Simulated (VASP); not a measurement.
# Zr2SnSb3: density of states with PBEsol

Crystal: Zr2SnSb3.

```
Sn Zr Sb
1.0
     4.12276   -0.05195    0.13490
    -0.05195    4.08064   -0.15336
     0.29775   -0.33849    8.72098
Sn Zr Sb
1 2 3
Direct
  0.00591 0.02029 0.00636
  0.00972 0.49830 0.72684
  0.51728 0.01802 0.26361
  0.48778 0.50031 0.99271
  0.95780 0.52105 0.39424
  0.48447 0.99765 0.61400
```

The cell was built by a generator and needn't be a form met in nature.

| Item | Value |
| --- | --- |
| Program | VASP 6.6.1 |
| Task | density of states |
| Functional | PBEsol |
| Potentials or basis | VASP PAW PBE potentials, release 64 (Sn_d, Zr_sv, Sb) |
| Cutoff | 520 eV |
| k mesh | 5 × 5 × 2, shifted |
| Occupations | fermi-dirac, width 0.1 eV |
| Spin | no spin polarisation |
| Dipole correction | no |
| k mesh for the DOS | 8 × 8 × 3 |
| Occupations for the DOS | tetrahedron |
| Further INCAR settings | ALGO = Fast; EDIFF = 1e-06; NBANDS = 36 |

```
Valence electrons inside the program's atomic spheres : Sn 12.44; Zr 9.74, 9.73; Sb 2.50, 2.46, 2.47
```

Levels at points of the mesh, in eV from the Fermi level:
```csv
k point,band 25,band 26,band 27,band 28,band 29,band 30
"(0.00, 0.00, 0.00)",-0.04,0.10,0.47,0.88,1.11,1.13
"(0.50, 0.00, 0.00)",-0.81,-0.66,-0.27,0.99,1.18,1.59
"(0.00, 0.50, 0.00)",-0.96,-0.56,-0.40,0.88,1.15,1.50
"(0.50, 0.50, 0.00)",-1.72,-1.01,-0.75,2.22,2.35,2.38
```

States per cell in windows of 0.5 eV (zero at the Fermi level; states under -8 eV left out):
| from (eV) | total | Zr3_d | Zr2_d | Sb5_p | Sb6_p | Sb4_p | Sn1_p |
| --- | --- | --- | --- | --- | --- | --- | --- |
| -8.0 | 0.65 | 0.01 | 0.01 | 0.00 | 0.00 | 0.04 | 0.01 |
| -7.5 | 0.43 | 0.01 | 0.00 | 0.00 | 0.00 | 0.02 | 0.01 |
| -7.0 | 0.25 | 0.00 | 0.00 | 0.00 | 0.00 | 0.02 | 0.01 |
| -6.5 | 0.14 | 0.00 | 0.00 | 0.00 | 0.00 | 0.01 | 0.01 |
| -6.0 | 0.11 | 0.00 | 0.00 | 0.00 | 0.00 | 0.01 | 0.01 |
| -5.5 | 0.38 | 0.01 | 0.01 | 0.00 | 0.00 | 0.05 | 0.05 |
| -5.0 | 0.79 | 0.02 | 0.02 | 0.03 | 0.03 | 0.09 | 0.08 |
| -4.5 | 1.72 | 0.04 | 0.05 | 0.11 | 0.12 | 0.12 | 0.09 |
| -4.0 | 1.42 | 0.05 | 0.05 | 0.10 | 0.11 | 0.10 | 0.09 |
| -3.5 | 1.69 | 0.07 | 0.08 | 0.11 | 0.12 | 0.14 | 0.11 |
| -3.0 | 1.74 | 0.09 | 0.10 | 0.11 | 0.11 | 0.17 | 0.10 |
| -2.5 | 2.31 | 0.16 | 0.18 | 0.17 | 0.16 | 0.15 | 0.13 |
| -2.0 | 2.43 | 0.22 | 0.24 | 0.18 | 0.18 | 0.12 | 0.14 |
| -1.5 | 2.85 | 0.33 | 0.34 | 0.20 | 0.19 | 0.11 | 0.16 |
| -1.0 | 2.17 | 0.33 | 0.28 | 0.16 | 0.15 | 0.07 | 0.10 |
| -0.5 | 1.55 | 0.25 | 0.22 | 0.10 | 0.10 | 0.05 | 0.09 |
| 0.0 | 1.02 | 0.18 | 0.17 | 0.05 | 0.05 | 0.04 | 0.04 |
| 0.5 | 0.90 | 0.16 | 0.21 | 0.03 | 0.03 | 0.02 | 0.04 |
| 1.0 | 2.08 | 0.45 | 0.50 | 0.04 | 0.04 | 0.05 | 0.06 |
| 1.5 | 3.30 | 0.82 | 0.85 | 0.06 | 0.05 | 0.06 | 0.08 |
| 2.0 | 4.05 | 1.15 | 1.11 | 0.06 | 0.06 | 0.07 | 0.08 |
| 2.5 | 2.24 | 0.54 | 0.49 | 0.06 | 0.06 | 0.07 | 0.06 |
| 3.0 | 2.12 | 0.43 | 0.39 | 0.08 | 0.07 | 0.08 | 0.08 |
| 3.5 | 2.01 | 0.35 | 0.33 | 0.09 | 0.09 | 0.08 | 0.08 |
| 4.0 | 1.26 | 0.20 | 0.22 | 0.06 | 0.06 | 0.04 | 0.05 |
| 4.5 | 0.03 | 0.00 | 0.01 | 0.00 | 0.00 | 0.00 | 0.00 |
| 5.0 | 0.00 | 0.00 | 0.00 | 0.00 | 0.00 | 0.00 | 0.00 |
| 5.5 | 0.00 | 0.00 | 0.00 | 0.00 | 0.00 | 0.00 | 0.00 |
| 6.0 | 0.00 | 0.00 | 0.00 | 0.00 | 0.00 | 0.00 | 0.00 |
| 6.5 | 0.00 | 0.00 | 0.00 | 0.00 | 0.00 | 0.00 | 0.00 |

It took 25 min on 1 thread of AMD EPYC 7R43 64-Core Processor (Zen 3), on a shared host, peak memory 0.54 GiB.

Caveat: the k mesh is coarse (spacing up to 0.36 Å⁻¹), so the values aren't converged. The run has no spin-orbit coupling, so splittings on Sb are missing.
